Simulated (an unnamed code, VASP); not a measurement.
# Te2Pt: VASP beside the unnamed code

One calculation is typed for both programs; each brings its own data sets. How far apart do they land? Of the first pair: The structure shown is the start of the unnamed-code relaxation below; VASP solves that cell, so the two are compared at the walk's first step.

Method: plane waves, with VASP 6.6.1 beside it; PBE with D3(BJ), in the unnamed code.

### 1. The starting structure

The cell holds 6 atoms: 2 Pt and 4 Te. Its edges and angles: a = 4.010 Å, b = 4.010 Å, c = 40.402 Å, α = 90.0°, β = 90.0°, γ = 120.0°. As first built, before any earlier steps moved the atoms or strained the cell (in the runner's words): a layer of Te2Pt put 3.1 A above a layer of Te2Pt on their mean lattice constant, shifted by (0.333, 0.667). Vacuum lies along c. The height across the vacuum is the one that the program set for its solve, not the one typed.

Coordinates:

```cif
data_structure
_symmetry_space_group_name_H-M 'P 1'
_symmetry_Int_Tables_number 1
_cell_length_a 4.0100
_cell_length_b 4.0100
_cell_length_c 40.4020
_cell_angle_alpha 90.000
_cell_angle_beta 90.000
_cell_angle_gamma 120.000
_cell_volume 562.63
loop_
_atom_site_label
_atom_site_type_symbol
_atom_site_fract_x
_atom_site_fract_y
_atom_site_fract_z
_atom_site_occupancy
Pt1 Pt 0.33333 0.66667 0.23019 1
Pt2 Pt 0.66667 0.33333 0.37129 1
Te3 Te 0.00000 0.00000 0.26238 1
Te4 Te 0.66667 0.33333 0.19801 1
Te5 Te 0.33333 0.66667 0.40347 1
Te6 Te 0.00000 0.00000 0.33910 1
```

### 2. The unnamed code: relaxation, PBE with D3(BJ)

The unnamed code runs on its default PAW (the set named soft_2) files.

The two programs are compared at the cell with which this relaxation starts, whose forces are those of its first step.

Input file input.yaml:

```yaml
crystal:
  lattice:
    - [4.01, 0.0, 0.0]
    - [-2.005, 3.47276187, 0.0]
    - [0.0, 0.0, 24.30099964]
  atoms:
    - { symbol: Pt, position: [0.33333333, 0.66666667, 0.38271059] }
    - { symbol: Pt, position: [0.66666666, 0.33333334, 0.61728941] }
    - { symbol: Te, position: [0.0, 0.0, 0.43621662] }
    - { symbol: Te, position: [0.66666667, 0.33333333, 0.32920456] }
    - { symbol: Te, position: [0.33333333, 0.66666667, 0.67079544] }
    - { symbol: Te, position: [0.0, 0.0, 0.56378338] }
  periodic: [true, true, false]
kpoints:
  mp_grid: { grid: [8, 8, 1] }
scf:
  occupations: { method: fermi_dirac, width: 0.05 }
hamiltonian:
  xc: pbe
  pseudopotentials: { kind: paw }
  dispersion: d3bj
output:
  forces: true
  stress: true
relax:
  f_tol: 0.02
  max_steps: 50
  cell: {}
```

Run with:

```
$ dft run input.yaml --threads 4 --pin off --max-ram 8192MiB --backend cpu --events-out ev --progress --plain --runs-dir out
```

Numbers of over 12 decimals in the logs are rounded to 6 here.

The log of the run:

```text
Warning: crystal.periodic: the lattice vector that does not repeat stood 0.000° off the slab's normal, 24.301 Å along it as the deck builds it. The run solves the slab on a vector along the normal, 40.402 Å long, with every atom where it was (on the deck's vector they left 16.00 Å outside them, and the widest stretch free of ions among them is 3.10 Å). A fractional position that the run reports is one of the run's ce [...]
crystal.periodic: the lattice vector that does not repeat stood 0.000° off the slab's normal, 24.301 Å along it as the deck builds it. The run solves the slab on a vector along the normal, 40.402 Å long, with every atom where it was (on the deck's vector they left 16.00 Å outside them, and the widest stretch free of ions among them is 3.10 Å). A fractional position that the run reports is one of the run's cell, which [...]
Engine: dft, x86_64-unknown-linux-gnu
Pseudopotentials: kind: paw
Pseudopotential: Pt, paw, valence charge 18, recommended cutoff 420 eV (normal), Pt.paw
Pseudopotential: Te, paw, valence charge 16, recommended cutoff 420 eV (normal), Te.paw
Functional definition: PBE
  parameter kappa = 0.804
  parameter beta = 0.066725
  exchange = pbe_x(kappa = kappa, mu = beta*pi^2/3)
  correlation = pbe_c(beta = beta)
Crystal: 6 atoms, lattice volume = 562.629 Å³
Basis set: ecut = 420 eV, 11079 PW (Γ), exchange–correlation on 54×54×576 points (8 copies of the dense FFT grid, shifted against one another)
Bands: 60, of which v1, the nominal top of the filled ones, is band 50 counted from 1 (49 counted from 0)
Symmetry: 12 space group operations
Space group: P-3m1 (ITA 164), of the structure as read, at distance tolerance 8.3e-5 Å
k-points: 10 of 64
Non-local potential: Pt, projectors of the file, l = 0: 3, l = 1: 2, l = 2: 2, l = 3: 1
Non-local potential: Te, projectors of the file, l = 0: 2, l = 1: 2, l = 2: 2, l = 3: 2
PAW form: soft (Blöchl's): semilocal exchange-correlation on the pseudo side does not see the compensation charge
PAW one-centre angular grid: Pt, 590 points (default); XC on 64 Gauss nodes
PAW one-centre angular grid: Te, 590 points (default); XC on 64 Gauss nodes
Initial density: superposition of atomic densities (neutral atoms: chi_scale 0, normalization atom), corrected by the library's trained network
Initial wavefunctions: pseudopotential atomic-orbital guess
Functional: x = pbe(κ = 0.804, μ = 0.219515), c = pbe(β = 0.066725)
[...]
SCF iter   6: F=—  HF=-52970.340523 eV  |F-HF|=—  |Δ(HF+E_count)|=   2.91e-4  Δρ=7.70e-5  dr2=3.99e-5  ethr=1.72e-6  ⟨swp⟩=2.8  Hψ=943  notcnv=0  defer=28
SCF iter   7: F=—  HF=-52970.340764 eV  |F-HF|=—  |Δ(HF+E_count)|=   2.40e-4  Δρ=2.10e-5  dr2=3.12e-6  ethr=3.99e-8  ⟨swp⟩=3.4  Hψ=1171  notcnv=0  defer=28
SCF iter   8: F=-52970.340765 eV  HF=-52970.340765 eV  |F-HF|=6.33e-8  |Δ(HF+E_count)|=   9.74e-7  Δρ=4.41e-6  dr2=1.14e-7  ethr=6.00e-10  ⟨swp⟩=7.4  Hψ=2786  notcnv=0
SCF 5 converged in 8 iterations: F = -52970.340765 eV  dr2 = 1.14e-7
relax step   5: F+E_penalty+E_count = -52970.34076482 eV  Δ(F+E_penalty+E_count) = -1.601e-2 eV  max|allowed force component| = 1.057e-1 eV/Å  Δτ_max = 0.1925 Å  P = -0.707 N/m  Ω = 559.543 Å³  energy of the carried Pulay correction = +2.150e-4 eV  fix = [c, alpha, beta]  reactions: c -0.000 N/m  (8 SCF iters, dr2 threshold 6.00e-7 eV, accepted)
[...]
relax step   6: F+E_penalty+E_count = -52970.34606888 eV  Δ(F+E_penalty+E_count) = -5.304e-3 eV  max|allowed force component| = 5.150e-2 eV/Å  Δτ_max = 0.0211 Å  P = -0.215 N/m  Ω = 555.786 Å³  energy of the carried Pulay correction = +4.783e-4 eV  fix = [c, alpha, beta]  reactions: c -0.000 N/m  (6 SCF iters, dr2 threshold 6.00e-7 eV, accepted)
[...]
relax step   7: F+E_penalty+E_count = -52970.34695593 eV  Δ(F+E_penalty+E_count) = -8.870e-4 eV  max|allowed force component| = 9.677e-3 eV/Å  Δτ_max = 0.0094 Å  P = -0.045 N/m  Ω = 554.188 Å³  energy of the carried Pulay correction = +5.908e-4 eV  fix = [c, alpha, beta]  reactions: c -0.000 N/m  (7 SCF iters, dr2 threshold 1.66e-7 eV, accepted)
[...]
relax step   8: F+E_penalty+E_count = -52970.34636990 eV  Δ(F+E_penalty+E_count) = +5.860e-4 eV  max|allowed force component| = 9.693e-3 eV/Å  Δτ_max = 0.0000 Å  P = -0.044 N/m  Ω = 554.188 Å³  fix = [c, alpha, beta]  reactions: c -0.000 N/m  stress off target by 4.45e-2 N/m on what of the cell is left free  SCF on the basis re-selected at this cell (its energy is not comparable with the rows above)  (8 SCF iters)
basis re-selected at this cell: Δ(F+E_penalty+E_count) = +5.860e-4 eV, ΔP = +0.000 N/m vs the last step (what re-selecting the basis moved, of the pressure what is left beyond the Pulay correction that the steps carried, after the strain that the cell walked since its last selection, with what the two solves' SCF thresholds leave and, on support functions, any second-order correction that the steps lacked; it is no m [...]
SCF converged after 8 iterations
Free energy (F): -52970.346370 eV
Harris-Foulkes:  -52970.346370 eV  (|F-HF|=2.47e-10)
Internal energy: -52970.341237 eV  (E = F + TS)
E sigma→0 (E₀):  -52970.343803 eV
Entropy (-TS):   -0.005133 eV (-0.855 meV/atom)
Fermi energy:    -4.316075 eV
--- Per-component energies (eV) ---
  E_band       = -3189.447349
  E_kinetic    = 1999.689432
  E_local      = -412119.535725  (includes V_loc(G=0)·N_el)
  E_nonlocal   = -843.356051
  E_hartree    = 205448.039784
  E_xc         = -1021.638466
  E_vxc        = -1023.357051  (∫ρ·V_xc dr)
  E_paw        = -37558.391860  (= ΣΔE_a)
  E_vpaw       = -2098.966840  (= ΣTr[D̂ρ^β])
  E_aug_tail   = -0.000332  (compensation charges beyond the density's cutoff)
  E_ewald      = 191127.222355
  E_disp       = -2.370373  (pairwise vdW)
  E_smearing   = -0.005133  (= −TS)
  E_closure    = -0.000000  (closes the sum)
  Σ components = -52970.346370   (vs F -52970.346370, Δ=0.00e0)
--- Forces (eV/Å), atoms counted from 1 ---
  atom   1  Pt    -0.00000000     0.00000000     0.00969295
  atom   2  Pt     0.00000000    -0.00000000    -0.00969295
  atom   3  Te    -0.00000000     0.00000000    -0.00374018
  atom   4  Te     0.00000000    -0.00000000    -0.00437356
  atom   5  Te    -0.00000000     0.00000000     0.00437356
  atom   6  Te     0.00000000    -0.00000000     0.00374018
  max |Σ_I F_I| component: 2.31e-18 eV/Å
--- 2D stress c σ (N/m, compression-positive) ---
       -0.044464      -0.000000       0.000000
       -0.000000      -0.044464      -0.000000
        0.000000      -0.000000      -0.000000
  P = ½ c Tr σ = -0.0445 N/m
--- Relaxed structure (7 steps of the walk, 7 accepted, 1 SCFs on fresh bases) ---
  F+E_penalty+E_count = -52970.34636990 eV   max|allowed force component| = 9.693e-3 eV/Å   (the final SCF, on the basis selected at the relaxed cell)
  cell:  # Å, volume = 554.1883 Å³
    - [3.979806, 0, 0]
    - [-1.989903, 3.446613, 0]
    - [0, 0, 40.402000]
  atoms:
    - { symbol: Pt, position: [0.333333, 0.666667, 0.219528] }
    - { symbol: Pt, position: [0.666667, 0.333333, 0.381952] }
    - { symbol: Te, position: [-9.463268023262283e-18, 3.689117913712146e-18, 0.254231] }
    - { symbol: Te, position: [0.666667, 0.333333, 0.184773] }
    - { symbol: Te, position: [0.333333, 0.666667, 0.416707] }
    - { symbol: Te, position: [-5.956496115733712e-18, 1.0702661728769287e-17, 0.347249] }
```

It took 18 s on 4 threads of AMD EPYC 9R45 (Zen 5), shared host; peak memory 1.3 GiB.

The column dr2 measures how far the density is from self-consistency, as an energy; F and HF (Harris–Foulkes) agree once it is small.

### 3. VASP: single point, PBE with D3(BJ), start cell, pair 1

The same cell, functional, mesh and smearing now go to VASP, with its own data sets.

Lines of VASP's logs that name or quote its potential files are left out.

Input file INCAR:

```
SYSTEM = Te2Pt
PREC = Accurate
ENCUT = 400
EDIFF = 1E-06
NELM = 120
ISMEAR = -1
SIGMA = 0.05
LREAL = .FALSE.
ALGO = Normal
GGA = PE
IVDW = 12
NBANDS = 28
LASPH = .TRUE.
LORBIT = 11
LWAVE = .FALSE.
LCHARG = .FALSE.
ISIF = 2
LDIPOL = .TRUE.
IDIPOL = 3
DIPOL = 0.5 0.5 0.301
LVHAR = .TRUE.
GGA_COMPAT = .FALSE.
EFERMI = MIDGAP
NELMDL = -8
KPAR = 2
```

Input file POSCAR:

```
Te2Pt
1.0
    4.0100000000      0.0000000000      0.0000000000
   -2.0050000000      3.4727620000      0.0000000000
    0.0000000000      0.0000000000     40.4020000000
Pt Te
2 4
Direct
    0.3333331894      0.6666666668      0.2301928122
    0.6666665228      0.3333333334      0.3712873125
    0.9999998561      0.0000000001      0.2623756249
    0.6666665228      0.3333333334      0.1980099995
    0.3333331894      0.6666666668      0.4034701252
    0.9999998561      0.0000000001      0.3391044997
```

Input file KPOINTS:

```
Automatic mesh
0
Gamma
8 8 1
0 0 0
```

PAW data sets: Pt and Te (PBE family, release 64).

Run with:

```
$ mpirun -np 2 vasp_std
```

The log of the run:

```text
[banner, memory and clock lines left out]
running    2 mpi-ranks, on    1 nodes
 distrk:  each k-point on    1 cores,    2 groups
 distr:  one band on    1 cores,    1 groups

 POSCAR found type information on POSCAR PtTe
 POSCAR found :  2 types and       6 ions
 LDA part: xc-table for (Slater+PW92), standard interpolation
 POSCAR, INCAR and KPOINTS ok, starting setup
 FFT: planning ... GRIDC
 FFT: planning ... GRID_SOFT
 FFT: planning ... GRID
 WAVECAR not read
 entering main loop
       N       E                     dE             d eps       ncg     rms          rms(c)
DAV:   1     0.315162063353E+03    0.31516E+03   -0.12411E+04   560   0.929E+02
DAV:   2     0.124289337284E+02   -0.30273E+03   -0.29337E+03   884   0.186E+02
DAV:   3    -0.260638234478E+02   -0.38493E+02   -0.37836E+02   680   0.736E+01
DAV:   4    -0.272961765993E+02   -0.12324E+01   -0.12149E+01   820   0.144E+01
DAV:   5    -0.273145803563E+02   -0.18404E-01   -0.18394E-01   756   0.202E+00
DAV:   6    -0.273151841469E+02   -0.60379E-03   -0.60376E-03   808   0.287E-01
DAV:   7    -0.273152050256E+02   -0.20879E-04   -0.20878E-04   764   0.534E-02
DAV:   8    -0.273152061327E+02   -0.11071E-05   -0.11072E-05   732   0.100E-02    0.207E+01
DAV:   9    -0.267263563521E+02    0.58885E+00   -0.38802E+00   604   0.147E+01    0.135E+01
DAV:  10    -0.267130148600E+02    0.13341E-01   -0.21550E+00   588   0.114E+01    0.423E+00
DAV:  11    -0.265111785952E+02    0.20184E+00   -0.45127E-01   572   0.574E+00    0.107E+00
DAV:  12    -0.265099498538E+02    0.12287E-02   -0.11376E-01   600   0.197E+00    0.484E-01
DAV:  13    -0.265098585031E+02    0.91351E-04   -0.53884E-03   640   0.463E-01    0.511E-01
DAV:  14    -0.265099399942E+02   -0.81491E-04   -0.59842E-04   656   0.120E-01    0.168E-01
[...]
DAV:  18    -0.265098775632E+02   -0.21381E-04   -0.21480E-05   608   0.301E-02    0.147E-02
DAV:  19    -0.265098872467E+02   -0.96836E-05   -0.13995E-06   440   0.615E-03    0.175E-02
DAV:  20    -0.265099112976E+02   -0.24051E-04   -0.26105E-06   444   0.617E-03    0.600E-03
DAV:  21    -0.265099186801E+02   -0.73825E-05   -0.33082E-07   432   0.199E-03    0.466E-03
DAV:  22    -0.265099209359E+02   -0.22558E-05   -0.13278E-07   328   0.279E-03    0.292E-03
DAV:  23    -0.265099346173E+02   -0.13681E-04   -0.13935E-06   420   0.514E-03    0.464E-03
DAV:  24    -0.265099367113E+02   -0.20940E-05   -0.11283E-07   380   0.128E-03    0.412E-03
DAV:  25    -0.265099376936E+02   -0.98231E-06   -0.29451E-08   336   0.954E-04
   1 F= -.29048857E+02 E0= -.29039356E+02  d E =-.190012E-01
```

(Continued in part 2 of 2.)

[Lines on the potential files, build, host, timing and source positions are cut from VASP's logs without a mark.]

[Logs are printed without paths, hosts, clocks, repeated set-up lines and the standing remarks that a program may print on its own settings, such as how far it seeks lower states.]

[Hosts, paths, dates, database ids (printed as entryN), source tags and the programs' standing remarks are cut or masked in the printed files.]

[VASP runs that did not converge can be left out without a line of their own.]
